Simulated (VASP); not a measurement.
# Settings for GaN: relaxation of the cell

GaN, F-43m (no. 216), 2 atoms in the cell. R2SCAN; PAW potentials Ga_d, N (PBE set). VASP 6.6.1. The cell is changed on purpose: volume scaled by 1.02.

Wanted: cell volume within 0.2 %; lattice lengths within 0.1 %; shortest distances from each atom, periodic images included within 0.005 Å.

What the run is for: cell.

Caution: several EDIFFG values stop at the same step here, so the series hardly tests them.

The series start from Plane-wave cutoff (eV): 600; k-point mesh: 7 × 7 × 7; Relaxation passes: 2; Ionic threshold (EDIFFG): -0.005; Precision mode (PREC): Accurate; Relaxation algorithm: IBRION=2 POTIM=0.5; Electronic threshold (eV): 1e-6. Each series keeps the choices made before it, and each single choice may use up half of a tolerance. Times cover all steps of a run.

## Plane-wave cutoff (eV)

| Plane-wave cutoff (eV) | Cell volume (Å³) | Lattice lengths, largest deviation against the largest value | Shortest distances from each atom, periodic images included, largest deviation (Å) |
|---|---|---|---|
| 400 | 22.42 | 0.68 % | 0.0132 |
| 460 | 22.77 | 0.16 % | 0.0032 |
| 520 | 22.88 | 0.0063 % | 0.0001 |
| 600 | 22.88 | 0.0016 % | 0.0000 |
| 700 | 22.88 | 0.0031 % | 0.0001 |
| 840 (reference) | 22.88 | 0 % | 0.0000 |

Chosen: 520, the loosest value from which every tighter one stays within half of the tolerance.

## k-point mesh

| k-point mesh | Cell volume (Å³) | Lattice lengths, largest deviation against the largest value | Shortest distances from each atom, periodic images included, largest deviation (Å) | Time (s) |
|---|---|---|---|---|
| 4 × 4 × 4 | 22.87 | 0.017 % | 0.0003 | 52 |
| 5 × 5 × 5 | 22.87 | 0.02 % | 0.0004 | 54 |
| 7 × 7 × 7 | 22.88 | 0.0025 % | 0.0001 | 74 |
| 8 × 8 × 8 | 22.87 | 0.012 % | 0.0002 | 84 |
| 10 × 10 × 10 (reference) | 22.88 | 0 % | 0.0000 | 121 |

Chosen: 4 × 4 × 4.

## Relaxation passes

| Relaxation passes | Cell volume (Å³) | Lattice lengths, largest deviation against the largest value | Shortest distances from each atom, periodic images included, largest deviation (Å) | Time (s) |
|---|---|---|---|---|
| 1 | 22.87 | 0 % | 0.0000 | 39 |
| 2 | 22.87 | 0 % | 0.0000 | 52 |
| 3 (reference) | 22.87 | 0 % | 0.0000 | 64 |

Chosen: 1.

## Ionic threshold (EDIFFG)

| Ionic threshold (EDIFFG) | Cell volume (Å³) | Lattice lengths, largest deviation against the largest value | Shortest distances from each atom, periodic images included, largest deviation (Å) | Time (s) |
|---|---|---|---|---|
| -0.05 | 22.87 | 0.014 % | 0.0003 | 40 |
| -0.02 | 22.87 | 0.014 % | 0.0003 | 41 |
| -0.01 | 22.87 | 0.014 % | 0.0003 | 42 |
| -0.005 | 22.87 | 0.014 % | 0.0003 | 39 |
| -0.002 (reference) | 22.88 | 0 % | 0.0000 | 45 |

Chosen: -0.05.

The chosen run and the next tighter one took the same steps, so the threshold itself isn't tested here.

## Precision mode (PREC)

| Precision mode (PREC) | Cell volume (Å³) | Lattice lengths, largest deviation against the largest value | Shortest distances from each atom, periodic images included, largest deviation (Å) | Time (s) |
|---|---|---|---|---|
| Normal | 22.85 | 0.033 % | 0.0006 | 37 |
| Accurate (reference) | 22.87 | 0 % | 0.0000 | 40 |

Chosen: Normal.

## Relaxation algorithm

| Relaxation algorithm | Cell volume (Å³) | Lattice lengths, largest deviation against the largest value | Shortest distances from each atom, periodic images included, largest deviation (Å) |
|---|---|---|---|
| IBRION=2 POTIM=0.5 | 22.85 | 0 % | 0.0000 |
| IBRION=2 POTIM=0.2 | 22.89 | 0.062 % | 0.0012 |
| IBRION=1 POTIM=0.5 | 22.88 | 0.05 % | 0.0010 |
| IBRION=1 POTIM=0.2 | 22.87 | 0.03 % | 0.0006 |

Chosen: IBRION=2 POTIM=0.5.

## Electronic threshold (eV)

| Electronic threshold (eV) | Cell volume (Å³) | Lattice lengths, largest deviation against the largest value | Shortest distances from each atom, periodic images included, largest deviation (Å) | Time (s) |
|---|---|---|---|---|
| 0.0001 | 22.78 | 0.11 % | 0.0021 | 29 |
| 1e-5 | 22.82 | 0.043 % | 0.0008 | 25 |
| 1e-6 | 22.85 | 0.0019 % | 0.0001 | 37 |
| 1e-7 (reference) | 22.85 | 0 % | 0.0000 | 41 |

Chosen: 1e-6.

## All choices together

| Input | Cell volume (Å³) | Lattice lengths, largest deviation against the largest value | Shortest distances from each atom, periodic images included, largest deviation (Å) |
|---|---|---|---|
| the program's defaults (naive) | 22.34 | 0.79 % | 0.0155 |
| chosen settings | 22.85 | 0.055 % | 0.0011 |
| reference settings throughout | 22.88 | 0 % | 0.0000 |

The tolerance is met.

Values of the reference run: Lattice lengths: 3.187, 3.187, 3.187 Å; Shortest distances from each atom, periodic images included: 1.952, 1.952, 1.952, 1.952, 1.952, 1.952, 1.952, 1.952 Å.

## The input

INCAR.step1:
```
ALGO = Normal ; EDIFF = 1E-6
EDIFFG = -0.05 ; EFERMI = MIDGAP
ENCUT = 520 ; GGA_COMPAT = False
IBRION = 2 ; ISIF = 3
ISMEAR = 0 ; LASPH = True
LCHARG = False ; LMIXTAU = True
LREAL = False ; LWAVE = False
METAGGA = R2SCAN ; NELM = 120
NELMIN = 4 ; NSW = 80
POTIM = 0.5 ; PREC = Normal
SIGMA = 0.03
```

INCAR.step2, as INCAR.step1 but for:
```
- EDIFFG = -0.05
- IBRION = 2
- ISIF = 3
- NELMIN = 4
- NSW = 80
- POTIM = 0.5
+ ISIF = 2
```

KPOINTS:
```
Automatic mesh
0
Gamma
  4 4 4
  0 0 0
```

POSCAR.step1:
```
GaN
1.0
    0.0000000000      2.2684248875      2.2684248875
    2.2684248875      0.0000000000      2.2684248875
    2.2684248875      2.2684248875      0.0000000000
Ga N
1 1
Direct
    0.0000000000      0.0000000000      0.0000000000
    0.2500000000      0.2500000000      0.2500000000
```

Commands (each step's output is kept before the next begins):
```
cat potpaw_PBE.64/Ga_d/POTCAR potpaw_PBE.64/N/POTCAR > POTCAR
cp INCAR.step1 INCAR
cp POSCAR.step1 POSCAR
mpirun -np 1 vasp_std > vasp.out
cp CONTCAR POSCAR
cp INCAR.step2 INCAR
mpirun -np 1 vasp_std > vasp.out
```

The chosen input took VASP 6.6.1 37 s on 1 core (Intel Xeon 6975P-C (Granite Rapids)), a shared host.
